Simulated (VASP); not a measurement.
**GaF: band structure with MS2**

Crystal: GaF.

```
Ga F
1.0
     0.00000    2.57696    2.57696
     2.57696    0.00000    2.57696
     2.57696    2.57696    0.00000
Ga F
1 1
Direct
  0.25000 0.25000 0.25000
  0.00000 0.00000 0.00000
```

The cell was built by a generator and needn't be a form met in nature.

| Property | Result |
| --- | --- |
| Program | VASP 6.6.1 |
| Task | band structure |
| Functional | MS2 |
| Potentials or basis | VASP PAW PBE potentials, release 64 (Ga_d, F) |
| Cutoff | 520 eV |
| k mesh | 9 × 9 × 9 |
| Occupations | fermi-dirac, width 0.05 eV |
| Spin | no spin polarisation |
| Further INCAR settings | ALGO = Normal; EDIFF = 1e-07 |

| Property | Result |
| --- | --- |
| Pressure | 11.1 GPa |
| Band gap on the k mesh | 0.96 eV, direct |
| Band gap along the path | 0.74 eV, direct |

Levels at the corners of the path, in eV from the valence-band top:
| point | band 6 | band 7 | band 8 | band 9 | band 10 | band 11 | band 12 | band 13 | band 14 |
| --- | --- | --- | --- | --- | --- | --- | --- | --- | --- |
| Γ | -14.47 | -5.77 | -5.77 | -5.77 | -5.50 | 6.76 | 6.76 | 6.76 | 11.20 |
| X | -14.45 | -7.87 | -6.43 | -6.43 | 0.00 | 0.74 | 6.34 | 6.34 | 6.54 |
| X | -14.45 | -7.87 | -6.43 | -6.43 | 0.00 | 0.74 | 6.34 | 6.34 | 6.54 |
| W | -14.41 | -7.69 | -6.68 | -6.56 | -0.01 | 2.09 | 4.08 | 4.95 | 10.00 |
| W | -14.41 | -7.69 | -6.68 | -6.56 | -0.01 | 2.09 | 4.08 | 4.95 | 10.00 |
| K | -14.42 | -7.75 | -6.79 | -6.29 | -0.16 | 1.70 | 4.04 | 6.44 | 8.50 |
| K | -14.42 | -7.75 | -6.79 | -6.29 | -0.16 | 1.70 | 4.04 | 6.44 | 8.50 |
| Γ | -14.47 | -5.77 | -5.77 | -5.77 | -5.50 | 6.76 | 6.76 | 6.76 | 11.20 |
| Γ | -14.47 | -5.77 | -5.77 | -5.77 | -5.50 | 6.76 | 6.76 | 6.76 | 11.20 |
| L | -14.44 | -8.09 | -6.00 | -6.00 | -1.67 | 1.64 | 6.62 | 6.62 | 10.71 |
| L | -14.44 | -8.09 | -6.00 | -6.00 | -1.67 | 1.64 | 6.62 | 6.62 | 10.71 |
| U | -14.42 | -7.75 | -6.79 | -6.29 | -0.16 | 1.70 | 4.04 | 6.44 | 8.50 |
| U | -14.42 | -7.75 | -6.79 | -6.29 | -0.16 | 1.70 | 4.04 | 6.44 | 8.50 |
| W | -14.41 | -7.69 | -6.68 | -6.56 | -0.01 | 2.09 | 4.08 | 4.95 | 10.00 |
| W | -14.41 | -7.69 | -6.68 | -6.56 | -0.01 | 2.09 | 4.08 | 4.95 | 10.00 |
| L | -14.44 | -8.09 | -6.00 | -6.00 | -1.67 | 1.64 | 6.62 | 6.62 | 10.71 |
| L | -14.44 | -8.09 | -6.00 | -6.00 | -1.67 | 1.64 | 6.62 | 6.62 | 10.71 |
| K | -14.42 | -7.75 | -6.79 | -6.29 | -0.16 | 1.70 | 4.04 | 6.44 | 8.50 |
| U | -14.42 | -7.75 | -6.79 | -6.29 | -0.16 | 1.70 | 4.04 | 6.44 | 8.50 |
| X | -14.45 | -7.87 | -6.43 | -6.43 | 0.00 | 0.74 | 6.34 | 6.34 | 6.54 |

Wall time 3.3 min on 1 thread of Intel(R) Xeon(R) 6975P-C (Granite Rapids), with other jobs on the host, peak memory 0.17 GiB.

Caveat: the PAW data sets were made with another functional, which shifts forces and pressure a little; the mesh misses the band edges, which the band path finds closer together.
